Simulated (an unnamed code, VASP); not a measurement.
# ZrSe2: VASP beside the unnamed code, part 3 of 3

One calculation is typed for both programs; each brings its own data sets. How far apart do they land? The cell is taken from a series of runs on this material, whose earlier steps may have relaxed, scaled, displaced or heated it; both programs get it as it stands.

VASP 6.6.1 and the unnamed code.

So far: Starting point; the unnamed code: zone-centre phonons, LDA, pair 1; VASP: zone-centre phonons, LDA, pair 1; Differences.

### 5. The unnamed code: zone-centre phonons, LDA, pair 2

Level of this step: the unnamed code beside VASP: Kohn-Sham DFT, plane waves, LDA (unnamed code).

Second derivatives magnify differences that forces hide, and they need a tight electronic threshold.

The cell is taken from a series of runs on this material, whose earlier steps may have relaxed, scaled, displaced or heated it; both programs get it as it stands.

input.yaml

```yaml
crystal:
  lattice:
    - [3.6130792839, 0.0, 0.0]
    - [-1.806539642, 3.0351478923, 0.0]
    - [0.0, 0.0, 30.46]
  atoms:
    - { symbol: Zr, position: [0.3302266744, 0.6604533488, 0.3282994091] }
    - { symbol: Se, position: [0.6682199961, 0.3364399922, 0.3837246221] }
    - { symbol: Se, position: [0.6682199961, 0.3364399922, 0.2728741961] }
  periodic: [true, true, false]
kpoints:
  mp_grid: { grid: [9, 9, 1] }
hamiltonian:
  xc: lda
  pseudopotentials: { kind: paw, paw: { folder: soft_1 }, xc_functional: pbe }
scf:
  occupations: { method: fixed }
output:
  eigenvalues: true
phonons:
  method: dfpt
```

Started as:

```bash
$ dft run input.yaml --threads 4 --pin off --max-ram 16384MiB --backend cpu --events-out ev --progress --plain --runs-dir out
```

Numbers of over 12 decimals in the logs are rounded to 6 here.

The program printed:

```text
[...]
Crystal: 3 atoms, lattice volume = 334.031 Å³
Basis set: ecut = 420 eV, 6449 PW (Γ), exchange–correlation on 60×60×432 points (8 copies of the dense FFT grid, shifted against one another)
Bands: 27, of which v1, the nominal top of the filled ones, is band 22 counted from 1 (21 counted from 0)
Symmetry: 4 space group operations
[...]
k-point 2: bands = [... 18 lower, -8.1887, -7.4534, -7.2176, -6.6858, -5.2295, -2.9018, -2.8630, -2.5975, ... 1 higher]
  k-point 24: bands = [... 18 lower, -9.0114, -8.1709, -7.7856, -6.8046, -5.4558, -2.8552, -2.3995, -2.0260, ... 1 higher]
[...]
ASR residual: 3.149e-4 → 0.000e0 eV/Å²; symmetrization residual: 1.237e-5 eV/Å²
[...]
ASR residual per site (eV/Å²): 3.15e-4 1.17e-4 1.49e-4
  Γ frequencies (cm⁻¹): 0.00 0.00 0.00 63.47 79.42 177.76 198.79 219.03 267.71
[...]
[key lines of the parts left out:]
SCF converged after 10 iterations
Free energy (F): -14847.436433 eV
Fermi energy:    -6.391737 eV
```

The job ended after 74 s (4 threads of Arm Neoverse V1, shared host; peak memory 1.2 GiB).

### 6. VASP: zone-centre phonons, LDA, pair 2

The same cell, functional (in two slightly different forms) and mesh now go to VASP, with its own data sets.

INCAR

```
SYSTEM = ZrSe2
PREC = Accurate
ENCUT = 500
EDIFF = 1E-08
NELM = 120
ISMEAR = 0
SIGMA = 0.01
LREAL = .FALSE.
ALGO = Normal
GGA = PW92
NBANDS = 18
LASPH = .TRUE.
LORBIT = 11
LWAVE = .FALSE.
LCHARG = .FALSE.
ISIF = 2
IBRION = 8
GGA_COMPAT = .FALSE.
EFERMI = MIDGAP
NELMDL = -8
KPAR = 2
```

POSCAR

```
ZrSe2
1.0
    3.6130792839      0.0000000000      0.0000000000
   -1.8065396420      3.0351478923      0.0000000000
    0.0000000000      0.0000000000     30.4600000000
Zr Se
1 2
Direct
    0.3302266744      0.6604533488      0.3282994091
    0.6682199961      0.3364399922      0.3837246221
    0.6682199961      0.3364399922      0.2728741961
```

KPOINTS

```
Automatic mesh
0
Gamma
9 9 1
0 0 0
```

Potentials, in the order of the species: Zr_sv and Se (LDA family, release 64).

Started as:

```bash
$ mpirun -np 2 vasp_std
```

The program printed:

```text
[banner, memory and clock lines left out]
running    2 mpi-ranks, on    1 nodes
[...]
[... a notice as in an earlier step ...]

 LDA part: xc-table for (Slater(with rela. corr.)+PW92), standard interpolation
 POSCAR, INCAR and KPOINTS ok, starting setup
[...]
entering main loop
       N       E                     dE             d eps       ncg     rms          rms(c)
DAV:   1     0.164360853827E+03    0.16436E+03   -0.97070E+03  1156   0.936E+02
DAV:   2    -0.247247778452E+01   -0.16683E+03   -0.16287E+03  1268   0.215E+02
DAV:   3    -0.218224389443E+02   -0.19350E+02   -0.19295E+02  1688   0.666E+01
DAV:   4    -0.224348317945E+02   -0.61239E+00   -0.61149E+00  1238   0.109E+01
[...]
DAV:  27    -0.210172286797E+02   -0.25502E-06   -0.66243E-10   930   0.126E-04    0.478E-05
DAV:  28    -0.210172287382E+02   -0.58567E-07    0.71118E-10   828   0.830E-05    0.194E-05
DAV:  29    -0.210172287455E+02   -0.72996E-08    0.98819E-10   580   0.273E-05
   1 F= -.21017229E+02 E0= -.21017229E+02  d E =0.000000E+00
[...]
RMM:  14    -0.778240459165E-01   -0.18011E-07   -0.11090E-07  2259   0.591E-05    0.804E-06
RMM:  15    -0.778240509826E-01   -0.50662E-08    0.16876E-07  2261   0.340E-05    0.362E-06
RMM:  16    -0.778240533903E-01   -0.24077E-08   -0.44515E-09  2256   0.202E-05    0.192E-06
 first order change of Fermi-energy   0.57398E+00
 force on displaced ion       2 direction 2 :   0.000  -2.303  -0.067
 Linear response progress:
  Degree of freedom:   6/  6
       N       E                     dE             d eps       ncg     rms          rms(c)
RMM:   1    -0.130571954964E+00   -0.13057E+00   -0.15618E-02  2290   0.133E+00
RMM:   2    -0.122701658076E+00    0.78703E-02   -0.79314E-03  1752   0.398E-01    0.196E-01
RMM:   3    -0.122586794987E+00    0.11486E-03   -0.88294E-04  1742   0.147E-01    0.134E-01
RMM:   4    -0.122614002272E+00   -0.27207E-04   -0.37025E-04  1897   0.788E-02    0.570E-02
[...]
RMM:  18    -0.122634020986E+00   -0.19877E-07   -0.13999E-08  2202   0.256E-05    0.321E-06
RMM:  19    -0.122634034038E+00   -0.13052E-07    0.18509E-08  1944   0.205E-05    0.213E-06
RMM:  20    -0.122634032374E+00    0.16638E-08    0.26356E-08  2081   0.107E-05    0.956E-07
 first order change of Fermi-energy   0.88444E+00
 force on displaced ion       2 direction 3 :   0.000  -0.019 -10.827
 Linear response finished
```

Hardware: 2 MPI ranks of Intel Xeon Platinum 8488C (Sapphire Rapids), shared host.

Parts of OUTCAR (step 6):

```text
  Total        0.7897130      1.6882278      0.1083306     -0.0000000      0.0000000      0.0000000
  in kB        3.7878487      8.0975640      0.5196065     -0.0000000      0.0000000      0.0000000
  external PRESSURE =       4.1350064 kB  Pullay stress =       0.0000000 kB

 POSITION                                       TOTAL-FORCE (eV/Angst)
 -----------------------------------------------------------------------------------
     -0.00000      2.00457     10.00000         0.000000     -0.002191      0.000000
      1.80654      1.02115     11.68825        -0.000000      0.001096      0.034958
      1.80654      1.02115      8.31175        -0.000000      0.001096     -0.034958
 -----------------------------------------------------------------------------------
    total drift:                                0.000000      0.000273     -0.000002

[... 1 part as in an earlier step ...]

[... 1 further part left out ...]
```

### 7. Side by side

What differs besides the data sets and the points named for the pairs above, as far as they apply: the data sets hold 44 valence electrons in the unnamed code (on its PAW soft_1 files) and 24 in VASP. Total energies have different zeros and are not compared.

Compared:

```csv
quantity,unnamed code,VASP,difference
optical mode 1 (cm⁻¹),63.5,64.3,-1.33 %
optical mode 2 (cm⁻¹),79.4,80.2,-0.97 %
optical mode 3 (cm⁻¹),177.8,179.4,-0.89 %
optical mode 4 (cm⁻¹),198.8,200.3,-0.75 %
optical mode 5 (cm⁻¹),219.0,219.8,-0.34 %
optical mode 6 (cm⁻¹),267.7,267.9,-0.05 %
```

Modes are paired by rising frequency, not by their patterns, so a pair may set unlike modes beside each other; they are those without the splitting of longitudinal modes. Where the cell holds vacuum, a pressure given here is an average over it and none of the material.

### 8. VASP: zone-centre phonons, LDA, pair 3

Second derivatives magnify differences that forces hide, and they need a tight electronic threshold.

INCAR is that of step 6.

POSCAR

```
ZrSe2
1.0
    3.5769484911      0.0000000000      0.0000000000
   -1.7884742456      3.0977282613      0.0000000000
    0.0000000000      0.0000000000     30.4600000000
Zr Se
1 2
Direct
    0.3333333333      0.6666666667      0.3282994091
    0.6666666666      0.3333333334      0.3835538301
    0.6666666666      0.3333333334      0.2730449881
```

KPOINTS is that of step 6.

Started as:

```bash
$ mpirun -np 2 vasp_std
```

The program printed:

```text
[... set-up lines as in an earlier step ...]
 entering main loop
       N       E                     dE             d eps       ncg     rms          rms(c)
DAV:   1     0.185221914966E+03    0.18522E+03   -0.95968E+03   528   0.939E+02
DAV:   2    -0.113648596598E+01   -0.18636E+03   -0.18293E+03   630   0.222E+02
DAV:   3    -0.218800666081E+02   -0.20744E+02   -0.20699E+02   792   0.707E+01
DAV:   4    -0.224843803494E+02   -0.60431E+00   -0.60348E+00   632   0.109E+01
[...]
DAV:  27    -0.210349359865E+02   -0.19077E-06   -0.24784E-10   442   0.103E-04    0.407E-05
DAV:  28    -0.210349360372E+02   -0.50708E-07    0.84518E-10   388   0.671E-05    0.154E-05
DAV:  29    -0.210349360458E+02   -0.86166E-08    0.10466E-09   276   0.249E-05
   1 F= -.21034936E+02 E0= -.21034936E+02  d E =0.000000E+00
 Linear response reoptimize wavefunctions to high precision
DAV:   1    -0.210349360505E+02   -0.46512E-08    0.10520E-09   336   0.160E-05
DAV:   2    -0.210349360505E+02   -0.21828E-10    0.10853E-09   268   0.459E-06
[...]
RMM:  14    -0.784071200675E-01   -0.20593E-07   -0.81116E-08  3766   0.598E-05    0.718E-06
RMM:  15    -0.784071247845E-01   -0.47171E-08    0.20066E-07  3856   0.323E-05    0.677E-06
RMM:  16    -0.784071209403E-01    0.38442E-08   -0.18234E-08  3724   0.177E-05    0.366E-06
 first order change of Fermi-energy   0.71555E-04
 force on displaced ion       2 direction 1 :  -2.675   0.003   0.005
 Linear response progress:
  Degree of freedom:   4/  4
       N       E                     dE             d eps       ncg     rms          rms(c)
RMM:   1    -0.129777299387E+00   -0.12978E+00   -0.13210E-02  1077   0.133E+00
RMM:   2    -0.122165470315E+00    0.76118E-02   -0.77818E-03   824   0.392E-01    0.192E-01
RMM:   3    -0.122037300394E+00    0.12817E-03   -0.84660E-04   810   0.146E-01    0.132E-01
RMM:   4    -0.122063063327E+00   -0.25763E-04   -0.35715E-04   887   0.783E-02    0.569E-02
[...]
RMM:  18    -0.122085776234E+00   -0.21197E-07   -0.75772E-08   983   0.283E-05    0.301E-06
RMM:  19    -0.122085785931E+00   -0.96967E-08   -0.10642E-07   891   0.214E-05    0.190E-06
RMM:  20    -0.122085786024E+00   -0.93730E-10   -0.29594E-08   886   0.138E-05    0.886E-07
 first order change of Fermi-energy  -0.76769E-01
 force on displaced ion       2 direction 3 :   0.000   0.000 -10.726
 Linear response finished
```

OUTCAR, selected parts (step 8):

```text
  Total        0.8441341      0.8441341      0.1057755     -0.0000000     -0.0000000      0.0000000
  in kB        4.0071548      4.0071548      0.5021226     -0.0000000     -0.0000000      0.0000000
  external PRESSURE =       2.8388107 kB  Pullay stress =       0.0000000 kB

 POSITION                                       TOTAL-FORCE (eV/Angst)
 -----------------------------------------------------------------------------------
     -0.00000      2.06515     10.00000        -0.000000      0.000000      0.000000
      1.78847      1.03258     11.68305         0.000000     -0.000000      0.034296
      1.78847      1.03258      8.31695         0.000000     -0.000000     -0.034296
 -----------------------------------------------------------------------------------
    total drift:                                0.000001     -0.000000      0.000003

[... 2 further parts left out ...]
```

### 9. The unnamed code: zone-centre phonons, LDA, pair 3

The same cell, functional (in two slightly different forms) and mesh now go to the unnamed code, which takes its cutoff from its data sets.

The cell is taken from a series of runs on this material, whose earlier steps may have relaxed, scaled, displaced or heated it; both programs get it as it stands.

input.yaml, the sections that differ from step 5:

```yaml
crystal:
  lattice:
    - [3.5769484911, 0.0, 0.0]
    - [-1.7884742456, 3.0977282613, 0.0]
    - [0.0, 0.0, 30.46]
  atoms:
    - { symbol: Zr, position: [0.3333333333, 0.6666666667, 0.3282994091] }
    - { symbol: Se, position: [0.6666666667, 0.3333333333, 0.3835538301] }
    - { symbol: Se, position: [0.6666666667, 0.3333333333, 0.2730449881] }
  periodic: [true, true, false]
# kpoints, hamiltonian, scf, output, phonons: as in step 5
```

Started as:

```bash
$ dft run input.yaml --threads 4 --pin off --max-ram 16384MiB --backend cpu --events-out ev --progress --plain --runs-dir out
```

The program printed:

```text
[...]
Crystal: 3 atoms, lattice volume = 337.509 Å³
Basis set: ecut = 420 eV, 6467 PW (Γ), exchange–correlation on 48×48×432 points (8 copies of the dense FFT grid, shifted against one another)
Bands: 27, of which v1, the nominal top of the filled ones, is band 22 counted from 1 (21 counted from 0)
Symmetry: 12 space group operations
[...]
k-point 2: bands = [... 18 lower, -8.2497, -7.3275, -7.1597, -6.7006, -5.3095, -2.9090, -2.8109, -2.6031, ... 1 higher]
  k-point 24: bands = [... 18 lower, -9.0211, -8.1991, -7.7579, -6.7723, -5.5352, -2.8861, -2.3220, -2.1381, ... 1 higher]
[...]
ASR residual: 4.782e-5 → 0.000e0 eV/Å²; symmetrization residual: 2.890e-5 eV/Å²
[...]
ASR residual per site (eV/Å²): 4.78e-5 1.60e-5 1.78e-5
  Γ frequencies (cm⁻¹): 0.00 0.00 0.00 69.83 69.83 190.66 190.66 218.58 265.48
[...]
[key lines of the parts left out:]
SCF converged after 11 iterations
Free energy (F): -14847.453671 eV
Fermi energy:    -6.451535 eV
```

Elapsed: 54 s, on 4 threads of Arm Neoverse V1, shared host; peak memory 1.2 GiB.

### 10. Side by side

What differs besides the data sets and the points named for the pairs above, as far as they apply: the data sets hold 44 valence electrons in the unnamed code (on its PAW soft_1 files) and 24 in VASP. Total energies have different zeros and are not compared.

The two programs side by side:

| quantity | unnamed code | VASP | difference |
| --- | --- | --- | --- |
| optical mode 1 to 2 (cm⁻¹) | 69.8 | 70.5 | -0.95 % |
| optical mode 3 to 4 (cm⁻¹) | 190.7 | 192.0 | -0.71 % |
| optical mode 5 (cm⁻¹) | 218.6 | 219.2 | -0.30 % |
| optical mode 6 (cm⁻¹) | 265.5 | 265.5 | -0.01 % |

Modes are paired by rising frequency, not by their patterns, so a pair may set unlike modes beside each other; they are those without the splitting of longitudinal modes. Where the cell holds vacuum, a pressure given here is an average over it and none of the material.

### 11. What came out

```yaml
r_m_s_difference_of_the_optical_zone_centre_modes_each_program_s_sorted_by_frequency_zone_centre_phonons_lda_pair_1: 0.77 cm⁻¹
difference_in_optical_mode_1_zone_centre_phonons_lda_pair_1: -0.9 %
r_m_s_difference_of_the_optical_zone_centre_modes_each_program_s_sorted_by_frequency_zone_centre_phonons_lda_pair_2: 1.1 cm⁻¹
difference_in_optical_mode_1_zone_centre_phonons_lda_pair_2: -1.3 %
r_m_s_difference_of_the_optical_zone_centre_modes_each_program_s_sorted_by_frequency_zone_centre_phonons_lda_pair_3: 0.92 cm⁻¹
difference_in_optical_mode_1_to_2_zone_centre_phonons_lda_pair_3: -1.0 %
```

In words: The r.m.s. difference of the optical zone-centre modes, each program's sorted by frequency is 0.77 cm⁻¹ (zone-centre phonons, LDA, pair 1). The data sets hold unlike numbers of valence electrons (44 in the unnamed code and 24 in VASP), so part of the differences may come from the potentials. Among the rows given in per cent, the largest difference of the zone-centre phonons, LDA, pair 1 pair is in optical mode 1, -0.9 %. Among the rows given in per cent, the largest difference of the zone-centre phonons, LDA, pair 2 pair is in optical mode 1, -1.3 %. Among the rows given in per cent, the largest difference of the zone-centre phonons, LDA, pair 3 pair is in optical mode 1 to 2, -1.0 %. Such differences can come from data sets, numerical settings and the points named under the comparisons, not from the functional's error against experiment.

[Lines on the potential files, build, host, timing and source positions are cut from VASP's logs without a mark.]

[Logs are printed without paths, hosts, clocks, repeated set-up lines and the standing remarks that a program may print on its own settings, such as how far it seeks lower states.]

[Hosts, paths, dates, database ids (printed as entryN), source tags and the programs' standing remarks are cut or masked in the printed files.]

[VASP runs that did not converge can be left out without a line of their own.]
